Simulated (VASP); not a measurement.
# Ti4Be3Al6Ni3 in VASP: a series of runs

The runs below take Ti4Be3Al6Ni3 through single point, with PBE.

Everything below comes from runs of VASP 6.6.1. Logs are shortened: lines on timing, memory, paths and dates and some standing lists are left out, and cuts for length are marked.

## 1. The cell of the first run

The cell holds a disordered packing, 16 atoms: a = 5.967 Å, b = 6.321 Å, c = 6.092 Å, α = 91.58°, β = 88.30°, γ = 91.60°.

## 2. Single point, PBE

INCAR

```
SYSTEM = Ti4Be3Al6Ni3
ALGO     = Normal         ! electronic algorithm
EDIFF    = 1E-7           ! SCF threshold, eV
ENCUT    = 520            ! plane-wave cutoff, eV
GGA      = PE             ! functional
ISIF     = 2              ! what is computed and relaxed
ISMEAR   = -1             ! smearing method
ISYM     = 0            
LASPH    = .TRUE.         ! aspherical terms in the spheres
LCHARG   = .FALSE.        ! write CHGCAR
LREAL    = Auto         
LWAVE    = .FALSE.        ! write WAVECAR
NBANDS   = 65             ! bands
NELM     = 100            ! most SCF steps
PREC     = Accurate       ! precision mode
SIGMA    = 0.131          ! smearing width, eV
```

KPOINTS

```
Automatic mesh
0
Gamma
  1 1 1
  0.25 0.25 0.25
```

POSCAR

```
Ti4Be3Al6Ni3
1.0
    5.9660070000     -0.0851050000      0.0886860000
   -0.0851050000      6.3201460000     -0.0851570000
    0.0886860000     -0.0851570000      6.0902670000
Al Ti Be Ni
6 4 3 3
Direct
    0.1360674447      0.7753519782      0.3775342478
    0.8930382743      0.0984053831      0.6106058921
    0.1965844028      0.8372535767      0.9396470990
    0.7826673953      0.5845140518      0.6054609465
   -0.0050288482      0.4956476962      0.9258872984
    0.6105129190      0.2186404933      0.8854954667
    0.5031812384      0.9239640311      0.5474163733
    0.9114596268      0.0975658871      0.1844578751
    0.3449828862      0.5424886914      0.6413209072
    0.5436474582      0.5942240671      0.1584455034
    0.2346522774      0.1477261204      0.7499391310
    0.2690354107      0.2774093009      0.0716209436
    0.6983582084      0.8041696162      0.9082707008
    0.4753705447      1.0087920321      0.1560590022
    0.2207703027      0.2227641175      0.3800167856
    0.0106009626      0.4639501654      0.2455298671
```

Potentials or basis: VASP PAW PBE potentials, release 64 (Al, Ti_sv, Be, Ni).

On the command line:

```
cat potpaw_PBE.64/Al/POTCAR potpaw_PBE.64/Ti_sv/POTCAR potpaw_PBE.64/Be/POTCAR potpaw_PBE.64/Ni/POTCAR > POTCAR
mpirun -np 1 vasp_std > vasp.out
```

OUTCAR:

```text
SYSTEM = Ti4Be3Al6Ni3
   EDIFF = 1E-7
   ENCUT = 520
   GGA = PE
   ISIF = 2
   ISMEAR = -1
   ISYM = 0
   LASPH = .TRUE.
   LREAL = Auto
   NELM = 100
   PREC = Accurate

 ion  position               nearest neighbor table
   1  0.136  0.775  0.378-  16 2.22   9 2.58   7 2.59   3 2.72   4 2.76   8 2.78  14 2.81   2 2.86
                            15 2.86  10 2.98   5 3.35
   2  0.893  0.098  0.611-  11 2.24   6 2.46  15 2.50   7 2.58   8 2.59  13 2.84   1 2.86   4 3.16
                             5 3.18   3 3.25   4 3.30
   3  0.197  0.837  0.940-  11 2.31  14 2.37   5 2.44   9 2.71   1 2.72   8 2.77  10 2.98   7 3.02
                            16 3.20   2 3.25
   4  0.783  0.585  0.605-  13 2.33   5 2.44   9 2.62  16 2.65   1 2.76   7 2.79   6 3.05  10 3.11
                             2 3.16   2 3.30
   5  0.995  0.496  0.926-  16 1.97  12 2.38   3 2.44   4 2.44  13 2.68   9 2.69  11 2.83   6 2.86
                             8 3.03  10 3.08   2 3.18   1 3.35
   6  0.611  0.219  0.885-  14 2.26  12 2.34  11 2.44   2 2.46  13 2.69   8 2.73   7 2.81   5 2.86
                            10 2.89   4 3.05   9 3.07
   7  0.503  0.924  0.547-  11 2.45  14 2.47   2 2.58   1 2.59   9 2.64   4 2.79  15 2.80   6 2.81
                             3 3.02
   8  0.911  0.098  0.184-  15 2.33  16 2.40  12 2.48   2 2.59  14 2.66   6 2.73   3 2.77   1 2.78
                             5 3.03
   9  0.345  0.542  0.641-   1 2.58   4 2.62   7 2.64  15 2.64   5 2.69   3 2.71   6 3.07
  10  0.544  0.594  0.158-  13 2.21  12 2.60  14 2.66   6 2.89   3 2.98   1 2.98  16 2.99   5 3.08
                             4 3.11
  11  0.235  0.148  0.750-  12 2.12   2 2.24   3 2.31  15 2.32   6 2.44   7 2.45   5 2.83
  12  0.269  0.277  0.072-  15 1.93  11 2.12  16 2.20  14 2.21   6 2.34   5 2.38   8 2.48  10 2.60

  13  0.698  0.804  0.908-  10 2.21   4 2.33  14 2.36   5 2.68   6 2.69   2 2.84
  14  0.475  0.009  0.156-  12 2.21   6 2.26  13 2.36   3 2.37  15 2.43   7 2.47   8 2.66  10 2.66
                             1 2.81
  15  0.221  0.223  0.380-  12 1.93  16 2.19  11 2.32   8 2.33  14 2.43   2 2.50   9 2.64   7 2.80
                             1 2.86
  16  0.011  0.464  0.246-   5 1.97  15 2.19  12 2.20   1 2.22   8 2.40   4 2.65  10 2.99   3 3.20

IMPORTANT INFORMATION: All symmetrisations will be switched off!
NOSYMM: (Re-)initialisation of all symmetry stuff for point group C_1.

----------------------------------------------------------------------------------------

                                     Primitive cell

  volume of cell :     229.5040

  direct lattice vectors                    reciprocal lattice vectors
     5.966007000 -0.085105000  0.088686000     0.167683879  0.002225494 -0.002410682
    -0.085105000  6.320146000 -0.085157000     0.002225494  0.158283544  0.002180788
     0.088686000 -0.085157000  6.090267000    -0.002410682  0.002180788  0.164262011

  length of vectors
     5.967273045  6.321292592  6.091507946     0.167715972  0.158314210  0.164294173

  position of ions in fractional coordinates (direct lattice)
     0.136067445  0.775351978  0.377534248
     0.893038274  0.098405383  0.610605892
     0.196584403  0.837253577  0.939647099
     0.782667395  0.584514052  0.605460947
     0.994971152  0.495647696  0.925887298
     0.610512919  0.218640493  0.885495467
[... 8 lines left out ...]
     0.220770303  0.222764117  0.380016786
     0.010600963  0.463950165  0.245529867

  ion indices of the primitive-cell ions
   primitive index   ion index
                 1           1
                 2           2
                 3           3
                 4           4
                 5           5
                 6           6
[... 8 lines left out ...]
                15          15
                16          16

----------------------------------------------------------------------------------------

 KPOINTS: Automatic mesh

Automatic generation of k-mesh.
 Grid dimensions read from file:
 generate k-points for:    1    1    1

 Generating k-lattice:

  Cartesian coordinates                     Fractional coordinates (reciprocal lattice)
     0.167683879  0.002225494 -0.002410682     1.000000000 -0.000000000 -0.000000000
     0.002225494  0.158283544  0.002180788    -0.000000000  1.000000000  0.000000000
    -0.002410682  0.002180788  0.164262011    -0.000000000 -0.000000000  1.000000000

  Length of vectors
     0.167715972  0.158314210  0.164294173

  Shift w.r.t. Gamma in fractional coordinates (k-lattice)
     0.250000000  0.250000000  0.250000000

 Subroutine IBZKPT returns following result:
 ===========================================

 Found      1 irreducible k-points:

 Following reciprocal coordinates:
            Coordinates               Weight
  0.250000  0.250000  0.250000      2.000000
   k-points           NKPTS =      1   k-points in BZ     NKDIM =      1   number of bands    NBANDS=     65
   number of dos      NEDOS =    301   number of ions     NIONS =     16
   total plane-waves  NPLWV = 110592
   dimension x,y,z NGX =    48 NGY =   48 NGZ =   48
   dimension x,y,z NGXF=    96 NGYF=   96 NGZF=   96
   ions per type =               6   4   3   3
   NGX,Y,Z   is equivalent  to a cutoff of  13.37, 12.62, 13.10 a.u.
   NGXF,Y,Z  is equivalent  to a cutoff of  26.75, 25.25, 26.20 a.u.
 SYSTEM =  Ti4Be3Al6Ni3
   PREC   = accura    normal or accurate (medium, high low for compatibility)
   ISTART =      0    job   : 0-new  1-cont  2-samecut
   ICHARG =      2    charge: 1-file 2-atom 10-const
   ISPIN  =      1    spin polarized calculation?
   LNONCOLLINEAR =      F non collinear calculations
   LSORBIT =      F    spin-orbit coupling
   LASPH  =      T    aspherical Exc in radial PAW
   ENCUT  =  520.0 eV  38.22 Ry    6.18 a.u.  11.10 11.75 11.33*2*pi/ulx,y,z
   NELM   =    100;   NELMIN=  2; NELMDL= -5     # of ELM steps
   EDIFF  = 0.1E-06   stopping-criterion for ELM
   LREAL  =      T    real-space projection
   EDIFFG = 0.1E-05   stopping-criterion for IOM
   NSW    =      0    number of steps for IOM
   IBRION =     -1    ionic relax: 0-MD 1-quasi-New 2-CG
   NFREE  =      0    steps in history (QN), initial steepest desc. (CG)
   ISIF   =      2    stress and relaxation
   ISYM   =      0    0-nonsym 1-usesym 2-fastsym
   POTIM  = 0.5000    time-step for ionic-motion
   TEBEG  =    0.0;   TEEND  =   0.0 temperature during run
   PSTRESS=    0.0 pullay stress
   NELECT =     102.0000    total number of electrons
   NUPDOWN=      -1.0000    fix difference up-down
   EMIN   =  10.00;   EMAX   =-10.00  energy-range for DOS
   EFERMI =   0.00;   METHOD = LEGACY
   ISMEAR =    -1;   SIGMA  =   0.13  broadening in eV -4-tet -1-fermi 0-gaus
   EFERMI_NEDOS =   21; number of points for ismear=-14 and -15
   IALGO  =     38    algorithm
   IMIX   =      4    mixing-type and parameters
     AMIX     =   0.40;   BMIX     =  1.00
     AMIX_MAG =   1.60;   BMIX_MAG =  1.00
  volume/ion in A,a.u.               =      14.34        96.80
  Fermi-wavevector in a.u.,A,eV,Ry     =   1.249333  2.360897 21.236413  1.560832
  Thomas-Fermi vector in A             =   2.383378
   LORBIT       =      0    0 simple, 1 ext, 2 COOP (PROOUT), +10 PAW based schemes
   GGA     = PE    functional components
   LHFCALC =     F    Hartree Fock is set to
   AEXX    =    0.0000 exact exchange contribution
   IVDW    =     0    specifies the selected vdW correction
   LEPSILON=     F    determine dielectric tensor
   LRPA    =     F    only Hartree local field effects (RPA)
 non-spin polarized calculation
  energy-cutoff  :      520.00
  volume of cell :      229.50
 maximum number of plane-waves:      6187
 NGX is ok and might be reduce to    48
   NGX = 23   NGY = 23   NGZ = 23

 number of electron     101.9999998 magnetization

 Free energy of the ion-electron system (eV)
  ---------------------------------------------------
  ext. energy  EPLUGINS =         0.00000000
  ---------------------------------------------------
  free energy    TOTEN  =       -79.90923350 eV

  energy without entropy =      -79.22360247  energy(sigma->0) =      -79.56641799

 E-fermi :   7.7527     XC(G=0): -10.9064

 val. band max:        7.7286627427   @ k =   0.2500   0.2500   0.2500
 cond. band min:       7.8325712123   @ k =   0.2500   0.2500   0.2500
 fundamental gap:      0.1039084696
 Fermi energy:         7.7526854385

 k-point     1 :       0.2500    0.2500    0.2500
  band No.  band energies     occupation
      1     -49.4795      2.00000
      2     -49.2711      2.00000
      3     -49.0306      2.00000
      4     -48.9262      2.00000
      5     -25.8585      2.00000
      6     -25.7059      2.00000
[... 55 lines left out ...]
     62       9.4145      0.00001
     63       9.6319      0.00000
 [bands above 63 left out]

------------------------ aborting loop because EDIFF is reached ----------------------------------------

  FORCE on cell =-STRESS in cart. coord.  units (eV):
  Direction    XX          YY          ZZ          XY          YZ          ZX
  --------------------------------------------------------------------------------------
  -------------------------------------------------------------------------------------
  Total        7.7353798      8.0009601     19.6354970     -0.2431031     -5.8189628      4.7863398
  in kB       54.0010145     55.8550419    137.0762379     -1.6971128    -40.6224263     33.4136412
  external PRESSURE =      82.3107648 kB  Pullay stress =       0.0000000 kB

 VOLUME and BASIS-vectors are now :
 -----------------------------------------------------------------------------
  energy-cutoff  :      520.00
  volume of cell :      229.50
      direct lattice vectors                 reciprocal lattice vectors
     5.966007000 -0.085105000  0.088686000     0.167683879  0.002225494 -0.002410682
    -0.085105000  6.320146000 -0.085157000     0.002225494  0.158283544  0.002180788
     0.088686000 -0.085157000  6.090267000    -0.002410682  0.002180788  0.164262011

 POSITION                                       TOTAL-FORCE (eV/Angst)
 -----------------------------------------------------------------------------------
      0.77927      4.85661      2.24532        -0.057925      1.568434     -0.201530
      5.37365      0.49394      3.78957         0.358004      0.034751      0.298738
      1.18490      5.19482      5.66884         0.529978      0.760969     -0.594977
      4.67335      3.57605      3.70705         0.213720     -0.416697     -1.857177
      5.97594      2.96904      5.68493        -0.940186     -1.083672     -3.098159
      3.70225      1.25448      5.42843        -0.499307      1.255284     -0.787212
[... 8 lines left out ...]
      1.33186      1.35675      2.31501         1.178226     -1.870121      3.506499
      0.04554      2.91042      1.45677        -1.040604      0.618102      4.132925
 -----------------------------------------------------------------------------------
    total drift:                               -0.012982     -0.004644      0.019348

  FREE ENERGIE OF THE ION-ELECTRON SYSTEM (eV)
  ---------------------------------------------------
  free  energy   TOTEN  =       -79.9092334978 eV

  energy  without entropy=      -79.2236024746  energy(sigma->0) =      -79.56641799
```

Wall time 1.9 min (1 thread of Intel Xeon 8259CL, shared host); peak memory 0.32 GiB.

Results:

```yaml
Free_energy: -79.9092 eV
Pressure: 8.2 GPa
Largest_force: 4.307 eV/Å
```

Forces on the atoms (eV/Å):
```
Al  -0.058  1.568 -0.202
Al   0.358  0.035  0.299
Al   0.530  0.761 -0.595
Al   0.214 -0.417 -1.857
Al  -0.940 -1.084 -3.098
Al  -0.499  1.255 -0.787
Ti   0.530  0.322 -0.603
Ti  -1.395 -0.803 -1.228
Ti   0.013 -1.692  0.657
Ti  -0.175 -1.230  1.686
Be   0.392  0.955  0.261
Be   0.459  0.549 -1.651
Be   0.299  1.684 -0.849
Ni   0.136 -0.651  0.328
Ni   1.178 -1.870  3.506
Ni  -1.041  0.618  4.133
```

Stress tensor (GPa, compression positive):
```
 5.40 -0.17  3.34
-0.17  5.59 -4.06
 3.34 -4.06 13.71
```

Levels at points of the mesh, in eV from the Fermi level:
```csv
k point,band 47,band 48,band 49,band 50,band 51,band 52,band 53,band 54,band 55,band 56
"(0.25, 0.25, 0.25)",-0.93,-0.82,-0.58,-0.25,-0.02,0.08,0.24,0.30,0.60,0.66
```

Caveat: the k points lie up to 1.05 Å⁻¹ apart; the atoms stand as in a frame of molecular dynamics. Spin polarisation is off, so any magnetic state and its effect on volume and gap are missing.

## 3. Single point, PBE

INCAR

```
SYSTEM = Ti4Be3Al6Ni3
ALGO     = Normal         ! electronic algorithm
EDIFF    = 1E-6           ! SCF threshold, eV
ENCUT    = 520            ! plane-wave cutoff, eV
GGA      = PE             ! functional
ISIF     = 2              ! what is computed and relaxed
ISMEAR   = -1             ! smearing method
ISYM     = 0            
LASPH    = .True.         ! aspherical terms in the spheres
LCHARG   = .True.         ! write CHGCAR
LELF     = .True.         ! ELF
LREAL    = Auto         
LVHAR    = .True.       
LWAVE    = .False.        ! write WAVECAR
NBANDS   = 65             ! bands
NELM     = 60             ! most SCF steps
PREC     = Accurate       ! precision mode
SIGMA    = 0.131          ! smearing width, eV
```

KPOINTS is that of step 2.

POSCAR

```
Ti4Be3Al6Ni3
1.0
    5.9660070000     -0.0851050000      0.0886860000
   -0.0851050000      6.3201460000     -0.0851570000
    0.0886860000     -0.0851570000      6.0902670000
Al Ti Be Ni
6 4 3 3
Direct
    0.0811971665      0.8142700487      0.3265181547
    0.8593676875      0.1632280655      0.6067348327
    0.0916338600      0.8605807115      0.9040036884
    0.7059774465      0.5647542490      0.5984487153
   -0.0770275160      0.4697327611      0.9459475742
    0.5289238946      0.2634904122      0.8752868977
    0.4808573159      0.9155953312      0.5230434133
    0.8525735083      0.1140238708      0.1853898354
    0.2652054694      0.5348263390      0.6071049421
    0.5117198278      0.5673168383      0.1975331484
    0.1998565964      0.2015691927      0.8517318774
    0.2330396594      0.2990176941      0.1609573266
    0.6954044681      0.8417219900      0.8697519959
    0.3921767526      1.0243186854      0.0946303863
    0.2444855378      0.1806563440      0.4952678935
   -0.0352079335      0.4363196190      0.3697061427
```

Potentials or basis: VASP PAW PBE potentials, release 64 (Al, Ti_sv, Be, Ni).

On the command line:

```
cat potpaw_PBE.64/Al/POTCAR potpaw_PBE.64/Ti_sv/POTCAR potpaw_PBE.64/Be/POTCAR potpaw_PBE.64/Ni/POTCAR > POTCAR
mpirun -np 1 vasp_std > vasp.out
```

Wall time 1.7 min (1 thread of Intel Xeon 8259CL, shared host); peak memory 0.32 GiB.

Results (log left out):

* Free energy: -81.4499 eV
* Pressure: 6.2 GPa
* Largest force: 3.204 eV/Å

Forces on the atoms (eV/Å):
```
Al   0.128 -0.889  0.930
Al   0.261 -0.742  1.250
Al   0.588 -0.873 -1.167
Al   0.024  0.541  0.156
Al   0.466  0.378  1.037
Al   2.898  0.688 -1.180
Ti   1.182 -0.031  0.227
Ti  -1.364 -0.200 -1.858
Ti  -0.550  0.421  1.137
Ti   0.353  1.346 -0.368
Be  -2.858 -0.206 -0.668
Be  -0.877  0.611  0.513
Be  -0.848  0.606  0.910
Ni   0.173 -2.174  1.580
Ni  -0.389 -0.265 -0.676
Ni   0.812  0.789 -1.823
```

Stress tensor (GPa, compression positive):
```
 5.78 -1.45  2.20
-1.45  8.69 -2.32
 2.20 -2.32  4.18
```

Levels at points of the mesh, in eV from the Fermi level:
```
           k point  band 48  band 49  band 50  band 51  band 52  band 53  band 54  band 55
(0.25, 0.25, 0.25)    -0.66    -0.49    -0.33    -0.03     0.08     0.22     0.46     0.67
```

Caveat: the k points lie up to 1.05 Å⁻¹ apart; the atoms stand as in a frame of molecular dynamics. Spin polarisation is off, so any magnetic state and its effect on volume and gap are missing.

[end of part 1 of 2]
